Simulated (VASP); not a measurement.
# TbMg in VASP: single point with PBE+U

Aim: the single point of TbMg with PBE+U.

Program: VASP 6.6.1. These are calculated values, not measurements. Logs are shortened: lines on timing, memory, paths and dates and some standing lists are left out, and cuts for length are marked.

### 1 Starting point

The cell holds a slab with vacuum, 2 atoms: a = 3.738 Å, b = 3.662 Å, c = 13.443 Å, α = 90.00°, β = 90.00°, γ = 90.59°.

The cell was built by a generator and needn't be a form met in nature.

### 2 Single point, PBE+U, collinear spin, typed start

File INCAR:

```
SYSTEM = TbMg
PREC = Accurate
ENCUT = 520
EDIFF = 1E-7
ISMEAR = -1
SIGMA = 0.0262
LREAL = .False.
LASPH = .True.
NELM = 150
ALGO = Normal
ISIF = 2
LWAVE = .False.
LCHARG = .True.
ISPIN = 2
MAGMOM = 6.4 0
LORBIT = 11
LMAXMIX = 6
LDAU = .True.
LDAUTYPE = 2
LDAUL = 3 -1
LDAUU = 4.99 0
LDAUJ = 0 0
LDAUPRINT = 1
GGA = PE
LELF = .True.
LVHAR = .True.
NBANDS = 22
```

File KPOINTS:

```
Automatic mesh
0
Gamma
  5 5 1
  0 0.5 0
```

File POSCAR:

```
TbMg
1.0
   -3.7378230000      0.0000000000      0.0000000000
    0.0375250000      3.6621470000      0.0000000000
    0.0000000000      0.0000000000    -13.4434600000
Tb Mg
1 1
Direct
    0.5608020000      0.4818290000      0.8011750000
    0.0389270000      0.9980410000      0.9291340000
```

Potentials or basis: VASP PAW PBE potentials, release 64 (Tb, Mg).

Run with:

```console
$ cat potpaw_PBE.64/Tb/POTCAR potpaw_PBE.64/Mg/POTCAR > POTCAR
$ mpirun -np 1 vasp_std > vasp.out
```

OUTCAR:

```text
SYSTEM = TbMg
   PREC = Accurate
   ENCUT = 520
   EDIFF = 1E-7
   ISMEAR = -1
   LREAL = .False.
   LASPH = .True.
   NELM = 150
   ISIF = 2
   ISPIN = 2
   LORBIT = 11
   GGA = PE

 ion  position               nearest neighbor table
   1  0.561  0.482  0.801-   2 3.06   2 3.11   2 3.14   2 3.23
   2  0.039  0.998  0.929-   1 3.06   1 3.11   1 3.14   1 3.23

  Warning from LATTYP: Monoclinic adjustment (A1->A3, A2->A1, A3->A2)!
  LATTYP: Found a simple monoclinic cell.
 ALAT       =     3.6623392491
 B/A-ratio  =     3.6707303955
 C/A-ratio  =     1.0206108025
 COS(beta)  =    -0.0102461835

  Lattice vectors:

 A1 = (   0.0375250000,   3.6621470000,   0.0000000000)
 A2 = (   0.0000000000,   0.0000000000, -13.4434600000)
 A3 = (  -3.7378230000,   0.0000000000,   0.0000000000)

Analysis of symmetry for initial positions (statically):
=====================================================================
 Subroutine PRICEL returns:
 Original cell was already a primitive cell.

 Routine SETGRP: Setting up the symmetry group for a
 simple monoclinic supercell.

 Subroutine GETGRP returns: Found  1 space group operations
 (whereof  1 operations were pure point group operations)
 out of a pool of  4 trial point group operations.

The static configuration has the point symmetry C_1 .

Analysis of symmetry for dynamics (positions and initial velocities):
=====================================================================
 Subroutine PRICEL returns:
 Original cell was already a primitive cell.

 Routine SETGRP: Setting up the symmetry group for a
 simple monoclinic supercell.

 Subroutine GETGRP returns: Found  1 space group operations
 (whereof  1 operations were pure point group operations)
 out of a pool of  4 trial point group operations.

The dynamic configuration has the point symmetry C_1 .

Analysis of structural, dynamic, and magnetic symmetry:
=====================================================================
 Subroutine PRICEL returns:
 Original cell was already a primitive cell.

 Routine SETGRP: Setting up the symmetry group for a
 simple monoclinic supercell.

 Subroutine GETGRP returns: Found  1 space group operations
 (whereof  1 operations were pure point group operations)
 out of a pool of  4 trial point group operations.

The overall configuration has the point symmetry C_1 .

 Subroutine INISYM returns: Found  1 space group operations
 (whereof  1 operations are pure point group operations),
 and found     1 'primitive' translations

----------------------------------------------------------------------------------------

                                     Primitive cell

  volume of cell :     184.0202

  direct lattice vectors                    reciprocal lattice vectors
    -3.737823000  0.000000000  0.000000000    -0.267535408  0.002741361  0.000000000
[... 116 lines left out ...]

 onsite density matrix

spin component  1

  0.9915 -0.0000 -0.0003 -0.0000 -0.0000 -0.0000 -0.0000
 -0.0000  0.9913 -0.0000  0.0000  0.0000  0.0000  0.0001
 -0.0003 -0.0000  0.9916 -0.0000 -0.0000 -0.0000 -0.0000
 -0.0000  0.0000 -0.0000  0.9916 -0.0001  0.0001 -0.0001
 -0.0000  0.0000 -0.0000 -0.0001  0.9907  0.0000 -0.0004
 -0.0000  0.0000 -0.0000  0.0001  0.0000  0.9916  0.0000
 -0.0000  0.0001 -0.0000 -0.0001 -0.0004  0.0000  0.9912

spin component  2

  0.0341 -0.0128  0.0111  0.0178  0.1415 -0.0020  0.0967
 -0.0128  0.0065 -0.0053 -0.0072 -0.0572  0.0010 -0.0391
  0.0111 -0.0053  0.0089  0.0075  0.0592 -0.0009  0.0405
  0.0178 -0.0072  0.0075  0.0112  0.0803 -0.0003  0.0549
  0.1415 -0.0572  0.0592  0.0803  0.6361 -0.0089  0.4337
 -0.0020  0.0010 -0.0009 -0.0003 -0.0089  0.0025 -0.0060
  0.0967 -0.0391  0.0405  0.0549  0.4337 -0.0060  0.2983

 occupancies and eigenvectors

  o =  0.0006  v =  0.0000  0.0000  0.0000  0.0000  0.0000  0.0000  0.0000 -0.0510 -0.0102 -0.0220 -0.9033  0.1131  0.4090  0.0283      0.0000  0.0000  0.0000  0.0000  0.0000  0.0000  0.0000  0.0000  0.0000  0.0000  0.0000  0.0000  0.0000  0.0000
  o =  0.0009  v =  0.0000  0.0000  0.0000  0.0000  0.0000  0.0000  0.0000  0.7507  0.0023  0.6292 -0.0448 -0.1395  0.0751 -0.1163      0.0000  0.0000  0.0000  0.0000  0.0000  0.0000  0.0000  0.0000  0.0000  0.0000  0.0000  0.0000  0.0000  0.0000
  o =  0.0013  v =  0.0000  0.0000  0.0000  0.0000  0.0000  0.0000  0.0000 -0.0172 -0.9898 -0.0055  0.0501 -0.0759  0.1058 -0.0203      0.0000  0.0000  0.0000  0.0000  0.0000  0.0000  0.0000  0.0000  0.0000  0.0000  0.0000  0.0000  0.0000  0.0000
  o =  0.0018  v =  0.0000  0.0000  0.0000  0.0000  0.0000  0.0000  0.0000 -0.0217 -0.0220  0.0001  0.0506  0.5610  0.0106 -0.8256      0.0000  0.0000  0.0000  0.0000  0.0000  0.0000  0.0000  0.0000  0.0000  0.0000  0.0000  0.0000  0.0000  0.0000
  o =  0.0028  v =  0.0000  0.0000  0.0000  0.0000  0.0000  0.0000  0.0000 -0.0286  0.1197 -0.0484  0.4074 -0.0277  0.9031  0.0153      0.0000  0.0000  0.0000  0.0000  0.0000  0.0000  0.0000  0.0000  0.0000  0.0000  0.0000  0.0000  0.0000  0.0000
  o =  0.0050  v =  0.0000  0.0000  0.0000  0.0000  0.0000  0.0000  0.0000  0.6326 -0.0053 -0.7718 -0.0269 -0.0369 -0.0089 -0.0433      0.0000  0.0000  0.0000  0.0000  0.0000  0.0000  0.0000  0.0000  0.0000  0.0000  0.0000  0.0000  0.0000  0.0000
  o =  0.9851  v =  0.0000  0.0000  0.0000  0.0000  0.0000  0.0000  0.0000  0.1791 -0.0724  0.0747  0.1016  0.8032 -0.0112  0.5491      0.0000  0.0000  0.0000  0.0000  0.0000  0.0000  0.0000  0.0000  0.0000  0.0000  0.0000  0.0000  0.0000  0.0000
  o =  0.9905  v = -0.0570  0.0813 -0.0368 -0.1514 -0.8533  0.0231 -0.4870  0.0000  0.0000  0.0000  0.0000  0.0000  0.0000  0.0000      0.0000  0.0000  0.0000  0.0000  0.0000  0.0000  0.0000  0.0000  0.0000  0.0000  0.0000  0.0000  0.0000  0.0000
  o =  0.9913  v = -0.5352 -0.6922 -0.4744  0.0087 -0.0530  0.0295  0.0744  0.0000  0.0000  0.0000  0.0000  0.0000  0.0000  0.0000      0.0000  0.0000  0.0000  0.0000  0.0000  0.0000  0.0000  0.0000  0.0000  0.0000  0.0000  0.0000  0.0000  0.0000
  o =  0.9914  v =  0.5369 -0.6572  0.4173 -0.0144 -0.2322  0.0839  0.2111  0.0000  0.0000  0.0000  0.0000  0.0000  0.0000  0.0000      0.0000  0.0000  0.0000  0.0000  0.0000  0.0000  0.0000  0.0000  0.0000  0.0000  0.0000  0.0000  0.0000  0.0000
  o =  0.9914  v =  0.1153 -0.2521  0.0686 -0.2398  0.4619  0.1655 -0.7875  0.0000  0.0000  0.0000  0.0000  0.0000  0.0000  0.0000      0.0000  0.0000  0.0000  0.0000  0.0000  0.0000  0.0000  0.0000  0.0000  0.0000  0.0000  0.0000  0.0000  0.0000
  o =  0.9915  v =  0.0538 -0.1266  0.0456  0.6235  0.0125 -0.7152 -0.2805  0.0000  0.0000  0.0000  0.0000  0.0000  0.0000  0.0000      0.0000  0.0000  0.0000  0.0000  0.0000  0.0000  0.0000  0.0000  0.0000  0.0000  0.0000  0.0000  0.0000  0.0000
  o =  0.9916  v =  0.0114 -0.0370  0.0001 -0.7283  0.0398 -0.6728  0.1173  0.0000  0.0000  0.0000  0.0000  0.0000  0.0000  0.0000      0.0000  0.0000  0.0000  0.0000  0.0000  0.0000  0.0000  0.0000  0.0000  0.0000  0.0000  0.0000  0.0000  0.0000
  o =  0.9918  v = -0.6370 -0.0365  0.7699 -0.0096  0.0105  0.0015 -0.0051  0.0000  0.0000  0.0000  0.0000  0.0000  0.0000  0.0000      0.0000  0.0000  0.0000  0.0000  0.0000  0.0000  0.0000  0.0000  0.0000  0.0000  0.0000  0.0000  0.0000  0.0000

 number of electron      21.0000005 magnetization       7.0001352

 Free energy of the ion-electron system (eV)
  ---------------------------------------------------
  ext. energy  EPLUGINS =         0.00000000
  ---------------------------------------------------
  free energy    TOTEN  =        -9.10137115 eV

  energy without entropy =       -9.09936894  energy(sigma->0) =       -9.10037005

 E-fermi :  -1.2626     XC(G=0):  -4.1019

 val. band max:       -1.3176184762   @ k =   0.4000   0.5000   0.0000
 cond. band min:      -1.2089585621   @ k =   0.4000   0.5000   0.0000
 fundamental gap:      0.1086599141
 Fermi energy:        -1.2625502843

 spin component 1

 k-point     1 :       0.0000    0.1000    0.0000
  band No.  band energies     occupation
      1     -48.8144      1.00000
      2     -25.3536      1.00000
      3     -25.1460      1.00000
      4     -25.1029      1.00000
      5      -9.9474      1.00000
      6      -9.9115      1.00000
[... 314 lines left out ...]
     21       3.9288      0.00000
     22       4.1503      0.00000
 Fermi energy:        -1.2625502843

 spin component 2

 k-point     1 :       0.0000    0.1000    0.0000
  band No.  band energies     occupation
      1     -45.9626      1.00000
      2     -23.3183      1.00000
      3     -22.9509      1.00000
      4     -22.9243      1.00000
      5      -5.5095      1.00000
      6      -5.3918      1.00000
[... 314 lines left out ...]
     21       4.2844      0.00000
     22       5.0904      0.00000

------------------------ aborting loop because EDIFF is reached ----------------------------------------

  FORCE on cell =-STRESS in cart. coord.  units (eV):
  Direction    XX          YY          ZZ          XY          YZ          ZX
  --------------------------------------------------------------------------------------
  -------------------------------------------------------------------------------------
  Total       -0.7781749     -0.4093395      1.1617886      0.0134042      0.2827636      0.3933847
  in kB       -6.7752018     -3.5639256     10.1151457      0.1167043      2.4618895      3.4250153
  external PRESSURE =      -0.0746606 kB  Pullay stress =       0.0000000 kB

 VOLUME and BASIS-vectors are now :
 -----------------------------------------------------------------------------
  energy-cutoff  :      520.00
  volume of cell :      184.02
      direct lattice vectors                 reciprocal lattice vectors
    -3.737823000  0.000000000  0.000000000    -0.267535408  0.002741361  0.000000000
     0.037525000  3.662147000  0.000000000     0.000000000  0.273063861  0.000000000
     0.000000000  0.000000000-13.443460000     0.000000000  0.000000000 -0.074385612

 POSITION                                       TOTAL-FORCE (eV/Angst)
 -----------------------------------------------------------------------------------
     -2.07810      1.76453    -10.77056         0.228985      0.164304      0.681472
     -0.10805      3.65497    -12.49078        -0.228985     -0.164304     -0.681472
 -----------------------------------------------------------------------------------
    total drift:                               -0.000445     -0.000190     -0.000334

  FREE ENERGIE OF THE ION-ELECTRON SYSTEM (eV)
  ---------------------------------------------------
  free  energy   TOTEN  =        -9.1013711529 eV

  energy  without entropy=       -9.0993689380  energy(sigma->0) =       -9.10037005

 total charge

# of ion       s       p       d       f       tot
--------------------------------------------------
    1        2.077   5.600   0.580   7.932  16.189
    2        0.258   0.104   0.009   0.000   0.371
--------------------------------------------------
tot          2.335   5.704   0.589   7.932  16.560

 magnetization (x)

# of ion       s       p       d       f       tot
--------------------------------------------------
    1        0.004  -0.032   0.280   5.938   6.191
    2       -0.012   0.020   0.003   0.000   0.011
--------------------------------------------------
tot         -0.008  -0.012   0.283   5.938   6.202
```

Run time: 30 min. Hardware: 1 thread of Intel Xeon Platinum 8375C at 2.90GHz (Ice Lake), shared host; peak memory 0.4 GiB.

What came out:

```
Free energy                                           : -9.1014 eV
Largest force                                         : 0.737 eV/Å
Band gap on the k mesh                                : 0.11 eV, direct
Net moment                                            : 7.00 μB per cell
Site moments                                          : Tb +6.19; Mg +0.01 μB
Valence electrons inside the program's atomic spheres : Tb 16.19; Mg 0.37
```

Forces in eV/Å, atoms in the order of the input:
```
Tb   0.229  0.164  0.681
Mg  -0.229 -0.164 -0.681
```

Eigenvalues of the final occupation matrices:
```
    site  spin  trace                         eigenvalues
site 1 f     1   6.94  0.99 0.99 0.99 0.99 0.99 0.99 0.99
site 1 f     2   1.00  0.00 0.00 0.00 0.00 0.00 0.01 0.99
```

Caveat: the magnetic or orbital state may not be the lowest; spin-orbit coupling is left out, which moves the levels of the heavy elements. The state reached can hang on the start; a lower one may exist.
